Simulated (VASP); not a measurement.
Consider the following.

```
MnSi
1.0
    4.43992     0.00000     0.00000
    0.00000     4.43992     0.00000
    0.00000     0.00000     4.43992
Mn Si
4 4
Direct
  0.86235   0.63765   0.36235
  0.36235   0.86235   0.63765
  0.13765   0.13765   0.13765
  0.63765   0.36235   0.86235
  0.15441   0.34559   0.65441
  0.65441   0.15441   0.34559
  0.84559   0.84559   0.84559
  0.34559   0.65441   0.15441
```
Starting moments (μB, in the order of the record's atoms Mn Mn Mn Mn Si Si Si Si): 0.9 0.9 0.9 0.9 0.0 0.0 0.0 0.0.

Computed with PBEsol GGA, VASP's PBE PAW potentials (set 64) (plane waves; VASP). Numerical set-up: 500 eV cut-off, 7×7×7 Γ-centred mesh, first-order Methfessel-Paxton smearing of 0.10 eV, potentials Mn_pv Si.

The starting cell is already compressed: its calculated pressure is about 5 GPa, not zero. Energy and stress use the plane-wave basis of the starting cell. The moments were started parallel, and other spin orders were not tried in this run.

Task: The ions, cell shape and volume at an external pressure of 10.0 GPa are relaxed. Which structure does the run end with?

Result: 
```
MnSi
1.0
    4.41002     0.00000     0.00000
    0.00000     4.41002     0.00000
    0.00000     0.00000     4.41002
Mn Si
4 4
Direct
  0.86179   0.63821   0.36179
  0.36179   0.86179   0.63821
  0.13821   0.13821   0.13821
  0.63821   0.36179   0.86179
  0.15420   0.34580   0.65420
  0.65420   0.15420   0.34580
  0.84580   0.84580   0.84580
  0.34580   0.65420   0.15420
```
Space group P2_13 (198), at a tolerance of 0.03 Å. The cell ends with 3.33 μB, on the sites 0.87 0.87 0.87 0.87 -0.04 -0.04 -0.04 -0.04 μB.

Task: How do energy and volume change from the first to the last step?

Result: The energy (σ→0) changes by +10.2 meV/atom and the volume by -2.0 %, in 5 ionic steps.

The compound is MnSi in the B20 structure. This run relaxes it under an external pressure of 10 GPa. Symmetry was kept, so distortions that lower it aren't found.
